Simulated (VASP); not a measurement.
A convergence study with VASP on MnSb (NiAs type): one setting is varied, all else stays as given below, so the limit is that of these other settings. ε∞ is the independent-particle value.

```yaml
crystal:
  lattice:
    - [2.06500, -3.57668, 0.00000]
    - [2.06500, 3.57668, 0.00000]
    - [0.00000, 0.00000, 5.79000]
  atoms:
    - { symbol: Mn, position: [0.00000, 0.00000, 0.50000], spin: 3.6 }
    - { symbol: Mn, position: [0.00000, 0.00000, 0.00000], spin: 3.6 }
    - { symbol: Sb, position: [0.33333, 0.66667, 0.25000] }
    - { symbol: Sb, position: [0.66667, 0.33333, 0.75000] }
```

The numbers are results of PBE GGA, VASP's PBE PAW potentials (set 64) (plane waves; VASP), not measurements. The tightest run used: 550 eV cut-off, 8×8×5 Γ-centred mesh, first-order Methfessel-Paxton smearing of 0.10 eV, potentials Mn_pv Sb.

The moments were started parallel, and other spin orders were not tried in this run.

```csv
setting,E (eV/atom),moment (μB),bands
NBANDS = 19,-6.1583,1.743,19
NBANDS = 20,-6.3185,3.942,20
NBANDS = 22,-6.5792,6.682,22
```

Q: These are the cheaper rows. Estimate the results at NBANDS = 146, and how far the last row shown lies from them.

A: 
```json
[
 {"quantity": "E (eV/atom)", "tightest run": "-6.5795", "last row shown is off by": "0.0003"},
 {"quantity": "moment (μB)", "tightest run": "6.705", "last row shown is off by": "-0.022"}
]
```

VASP warned of too few bands at NBANDS = 19; NBANDS = 20; NBANDS = 22.

Left out are rungs that failed or repeat a setting and relaxations that didn't move; long series are thinned to 24 rows.

The compound is MnSb in the NiAs type structure. The cell was not relaxed at this level. VASP warned that the highest band is occupied, so more bands are needed.
